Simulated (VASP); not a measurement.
Method: LDA (Ceperley-Alder, Perdew-Zunger), VASP's LDA PAW potentials (set 64) (plane waves; VASP).

A VASP calculation is set up with these files.

### INCAR
```
SYSTEM=Fe3Ge
PREC=Accurate; ENCUT=300; LREAL=.FALSE.
LASPH=.TRUE.
EDIFF=1E-6; NELM=100; ALGO=Normal
LMAXMIX=4
ISMEAR=0; SIGMA=0.1
ISPIN=2
ISIF=2
LWAVE=.FALSE.; LCHARG=.FALSE.; LORBIT=11
```

### KPOINTS
```
Automatic
0
Gamma
 7 7 7
```

File POSCAR:
```
Fe3Ge
1
    3.6605000000     0.0000000000     0.0000000000
    0.0000000000     3.6605000000     0.0000000000
    0.0000000000     0.0000000000     3.6605000000
Fe Ge
3 1
Direct
  0.0000000000   0.5000000000   0.5000000000
  0.5000000000   0.0000000000   0.5000000000
  0.5000000000   0.5000000000   0.0000000000
  0.0000000000   0.0000000000   0.0000000000
```

POTCAR, in this order: Fe Ge_d (LDA.64 set). Program: vasp_std. The INCAR's line for the spin-polarised start is left out here.

The run wrote:

File OSZICAR:
```
       N       E                     dE             d eps       ncg     rms          rms(c)
DAV:   1     0.243354886252E+03    0.24335E+03   -0.11935E+04  2480   0.201E+03
DAV:   2    -0.425312739398E+01   -0.24761E+03   -0.23377E+03  2325   0.431E+02
DAV:   3    -0.347284208100E+02   -0.30475E+02   -0.29210E+02  2495   0.130E+02
DAV:   4    -0.355946253472E+02   -0.86620E+00   -0.86446E+00  2578   0.262E+01
DAV:   5    -0.356076710628E+02   -0.13046E-01   -0.13044E-01  2561   0.301E+00    0.212E+01
DAV:   6    -0.345700786939E+02    0.10376E+01   -0.25853E+01  2727   0.664E+01    0.125E+01
DAV:   7    -0.332301420385E+02    0.13399E+01   -0.56651E+00  2634   0.335E+01    0.595E+00
DAV:   8    -0.331772299390E+02    0.52912E-01   -0.23611E-01  2564   0.340E+00    0.216E+00
DAV:   9    -0.331428630410E+02    0.34367E-01   -0.44049E-02  3067   0.227E+00    0.615E-01
DAV:  10    -0.331390807089E+02    0.37823E-02   -0.31148E-03  2538   0.632E-01    0.187E-01
DAV:  11    -0.331386964487E+02    0.38426E-03   -0.32119E-04  2687   0.208E-01    0.664E-02
DAV:  12    -0.331386855814E+02    0.10867E-04   -0.35836E-05  2705   0.534E-02    0.349E-02
DAV:  13    -0.331386860065E+02   -0.42504E-06   -0.45784E-06  2607   0.188E-02
   1 F= -.33138686E+02 E0= -.33129264E+02  d E =-.188446E-01  mag=     6.2258
```

OUTCAR:
```
------------------------ aborting loop because EDIFF is reached ----------------------------------------
  FORCE on cell =-STRESS in cart. coord.  units (eV):
  Direction    XX          YY          ZZ          XY          YZ          ZX
  --------------------------------------------------------------------------------------
  Total       -5.9262730     -5.9262730     -5.9262730     -0.0000000     -0.0000000      0.0000000
  in kB     -193.5846873   -193.5846873   -193.5846873     -0.0000000     -0.0000000      0.0000000
  external PRESSURE =    -193.5846873 kB  Pullay stress =       0.0000000 kB
  volume of cell :       49.05
      direct lattice vectors                 reciprocal lattice vectors
     3.660500000  0.000000000  0.000000000     0.273186723  0.000000000  0.000000000
     0.000000000  3.660500000  0.000000000     0.000000000  0.273186723  0.000000000
     0.000000000  0.000000000  3.660500000     0.000000000  0.000000000  0.273186723
 POSITION                                       TOTAL-FORCE (eV/Angst)
 -----------------------------------------------------------------------------------
      0.00000      1.83025      1.83025         0.000000      0.000000      0.000000
      1.83025      0.00000      1.83025         0.000000      0.000000      0.000000
      1.83025      1.83025      0.00000         0.000000      0.000000      0.000000
      0.00000      0.00000      0.00000         0.000000      0.000000      0.000000
 -----------------------------------------------------------------------------------
    total drift:                                0.000000     -0.000000     -0.000000
  FREE ENERGIE OF THE ION-ELECTRON SYSTEM (eV)
  ---------------------------------------------------
  free  energy   TOTEN  =       -33.1386860065 eV

  energy  without entropy=      -33.1198414466  energy(sigma->0) =      -33.12926373

 total charge

# of ion       s       p       d       tot
------------------------------------------
    1        0.430   0.491   6.294   7.214
    2        0.430   0.491   6.294   7.214
    3        0.430   0.491   6.294   7.214
    4        1.095   1.277  10.103  12.474
--------------------------------------------------
tot          2.384   2.748  28.984  34.116

 magnetization (x)

# of ion       s       p       d       tot
------------------------------------------
    1        0.001  -0.002   2.091   2.090
    2        0.001  -0.002   2.091   2.090
    3        0.001  -0.002   2.091   2.090
    4        0.004  -0.126   0.011  -0.111
--------------------------------------------------
tot          0.006  -0.132   6.285   6.159
```
(Selected blocks of OUTCAR.)

At this cut-off the stress carries a Pulay error, which pulls relaxed volumes low. The run has a spin-polarised start.

The structure comes from a computed database's Fe3Ge entry (Pm-3m); how it stands against other phases isn't given here. The cell was not relaxed at this level.
